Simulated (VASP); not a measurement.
A convergence study with VASP on LiI (space group no. 225 when undisturbed): one setting is varied, all else stays as given below, so the limit is that of these other settings. One atom is moved off its site, so that forces are finite.

```
CELL_PARAMETERS angstrom
      0.00000     3.02505     3.02505
      3.02505     0.00000     3.02505
      3.02505     3.02505     0.00000
ATOMIC_POSITIONS crystal
  Li 0.00826 0.00826 0.99174
  I  0.50000 0.50000 0.50000
```

Calculation: PBE GGA, VASP's PBE PAW potentials (set 64) (plane waves; VASP 6.6.1). The tightest run used: 400 eV cut-off, 18×18×18 Γ-centred mesh, Fermi-Dirac smearing of 0.050 eV, potentials Li_sv I.

Unless said otherwise, spin-orbit coupling is left out, though it shifts the bands of the heavy elements here. Gaps are read on the run's mesh, which can miss a band edge.

### Question
The settings run are 2×2×2 mesh; 3×3×3 mesh; 4×4×4 mesh; 5×5×5 mesh; 6×6×6 mesh; 8×8×8 mesh; 9×9×9 mesh; 10×10×10 mesh; 11×11×11 mesh; 12×12×12 mesh; 14×14×14 mesh; 15×15×15 mesh; 17×17×17 mesh; 18×18×18 mesh. From which on does the energy per atom stay within 0.001 eV/atom of the tightest run?

### Answer
From 6×6×6 mesh on: it is off by 0.0002 there and by no more than 0.001 in any finer run, while 5×5×5 mesh is off by 0.0016.
```tsv
setting	E (eV/atom)	pressure (GPa)	largest force (eV/Å)	gap on the mesh (eV)	irreducible k-points	difference judged (eV/atom)
2×2×2 mesh	-2.5846	3.77	0.003	4.253	4	0.3545
3×3×3 mesh	-2.8943	-0.02	0.014	4.298	6	0.0448
4×4×4 mesh	-2.9318	-0.67	0.017	4.307	13	0.0073
5×5×5 mesh	-2.9375	-0.81	0.018	4.309	18	0.0016
6×6×6 mesh	-2.9390	-0.83	0.018	4.310	30	0.0002
8×8×8 mesh	-2.9392	-0.84	0.018	4.308	59	0.0001
9×9×9 mesh	-2.9392	-0.84	0.018	4.303	75	0.0001
10×10×10 mesh	-2.9391	-0.84	0.018	4.301	102	0.0000
11×11×11 mesh	-2.9391	-0.84	0.018	4.300	126	0.0000
12×12×12 mesh	-2.9391	-0.84	0.018	4.300	163	0.0000
14×14×14 mesh	-2.9391	-0.84	0.018	4.301	244	0.0000
15×15×15 mesh	-2.9391	-0.84	0.018	4.302	288	0.0000
17×17×17 mesh	-2.9391	-0.84	0.018	4.303	405	0.0000
18×18×18 mesh	-2.9391	-0.84	0.018	4.303	480	0.0000
```

Left out are rungs that failed or repeat a setting and relaxations that didn't move; long series are thinned to 24 rows.

The structure is a typed LiI crystal (space group no. 225). The cell was not relaxed at this level, it is distorted from the ideal structure.
